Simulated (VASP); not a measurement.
VASP ran on this input.

**KPOINTS**
```
Automatic mesh
0
Gamma
7 7 7
0 0 0
```

**INCAR**
```
SYSTEM = KI
PREC = Accurate
ENCUT = 300
EDIFF = 1E-6
NELM = 100
ALGO = Normal
LREAL = .FALSE.
LASPH = .TRUE.
ISMEAR = -1
SIGMA = 0.05
GGA = PE
LMAXMIX = 4
LWAVE = .FALSE.
LCHARG = .FALSE.
ISIF = 2
LSORBIT = .TRUE.
LNONCOLLINEAR = .TRUE.
MAGMOM = 0.0 0.0 0.0 0.0 0.0 0.0
GGA_COMPAT = .FALSE.
LORBIT = 11
```

POSCAR:
```
KI
1
    0.0000000000     3.5566050000     3.5566050000
    3.5566050000     0.0000000000     3.5566050000
    3.5566050000     3.5566050000     0.0000000000
K I
1 1
Direct
  0.0000000000   0.0000000000   0.0000000000
  0.5000000000   0.5000000000   0.5000000000
```

POTCAR, in this order: K_sv I (PBE.64 set). Program: vasp_ncl.

**Question.** Write an equivalent input for the unnamed code.

**Answer.** One equivalent input (not run):
Unnamed-code input:
```yaml
crystal:
  lattice:
    - [0.0000000, 3.5566050, 3.5566050]
    - [3.5566050, 0.0000000, 3.5566050]
    - [3.5566050, 3.5566050, 0.0000000]
  atoms:
    - { symbol: K, position: [0.0000000, 0.0000000, 0.0000000] }
    - { symbol: I, position: [0.5000000, 0.5000000, 0.5000000] }
kpoints:
  mp_grid: { grid: [7, 7, 7] }
hamiltonian:
  xc: pbe
  pseudopotentials: { kind: paw }
magnetization: { noncollinear: true, spin_orbit: true }
scf:
  occupations: { method: fermi_dirac, width: 0.05 }
  max_iter: 100
output: { forces: true, stress: true, eigenvalues: true }
```
The two are equivalent in intent, not identical: each code has its own PAW files, so the cut-off isn't converted (ENCUT is set for VASP's; basis.ecutwfc is left out, and the unnamed code then takes the one that its files recommend); the unnamed code stops its SCF on the density residual and VASP on the energy change (EDIFF).

The structure comes from a computed database's KI entry; how it stands against other phases isn't given here. The cell was not relaxed at this level. The run is one of a series of settings (GGA_COMPAT = .FALSE., LNONCOLLINEAR = .TRUE., LSORBIT = .TRUE., MAGMOM = 0.0 0.0 0.0 0.0 0.0 0.0, program vasp_ncl against the base run), some of them coarse on purpose.
